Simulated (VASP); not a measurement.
These are PBE GGA, VASP's PBE PAW potentials (set 64) (plane waves; VASP) settings.

VASP input:

INCAR:
```
SYSTEM = CrB2
PREC = Accurate; ENCUT = 400; LREAL = F
LASPH = T
EDIFF = 1E-6; NELM = 100; ALGO = Normal
LMAXMIX = 4
ISMEAR = 0; SIGMA = 0.1
GGA = PE
MAGMOM = 4*0.0 2*3.0
ISPIN = 2
ISIF = 2
LWAVE = F; LCHARG = F; LORBIT = 11
```

### POSCAR
```
CrB2
3.458240
  0.0000000000   0.9668556838   1.0000000000
  0.5613705237   0.0000000000   1.0000000000
  0.5613705237   0.9668556838   0.0000000000
B Cr
4 2
Cart
  0.5613705237   1.2830174924   1.0000000000
  0.5613705237   0.6506938752   1.0000000000
  0.8420557856   1.1341217171   1.5000000000
  0.8420557856   1.7664453343   1.5000000000
  0.0000000000   0.0000000000   0.0000000000
  0.2806852619   0.4834278419   0.5000000000
```

File KPOINTS:
```
Automatic mesh
0
Gamma
4 4 4
0 0 0
```

### KPOINTS_OPT
```
k-points along high-symmetry lines
6
Line-mode
Reciprocal
  0.000000   0.000000   0.000000 ! GAMMA
  0.500000   0.000000   0.500000 ! Y

  0.500000   0.000000   0.500000 ! Y
  1.000000   0.500000   0.500000 ! T

  1.000000   0.500000   0.500000 ! T
  0.500000   0.500000   0.000000 ! Z

  0.500000   0.500000   0.000000 ! Z
  0.000000   0.000000   0.000000 ! GAMMA

  0.000000   0.000000   0.000000 ! GAMMA
  0.000000   0.413063   0.413063 ! SIGMA_0

  1.000000   0.586937   0.586937 ! U_0
  1.000000   0.500000   0.500000 ! T

  0.500000   0.000000   0.500000 ! Y
  0.500000   0.244506   0.744506 ! C_0

  0.500000   0.755494   0.255494 ! A_0
  0.500000   0.500000   0.000000 ! Z

  0.000000   0.000000   0.000000 ! GAMMA
  0.500000   0.500000   0.500000 ! L
```

POTCAR, in this order: B Cr_pv (PBE.64 set). Program: vasp_std.

What will the output report for the number of irreducible k-points (NKPTS), largest plane-wave count, number of space-group operations, FFT grid (NGX, NGY, NGZ)?

The number of irreducible k-points (NKPTS) is 18 and the largest plane-wave count is 830. The number of space-group operations is 8 and the FFT grid (NGX, NGY, NGZ) comes out as 32 × 28 × 28.

The structure was generated: CrB2 was put into an ordered model structure, which need not be its known phase. The cell was not relaxed at this level. The k-mesh is coarse (spacing up to 0.52 per Å, 2π included), so energies and forces from this run may not be converged in it. The counts above are set by the input and carry no such error.
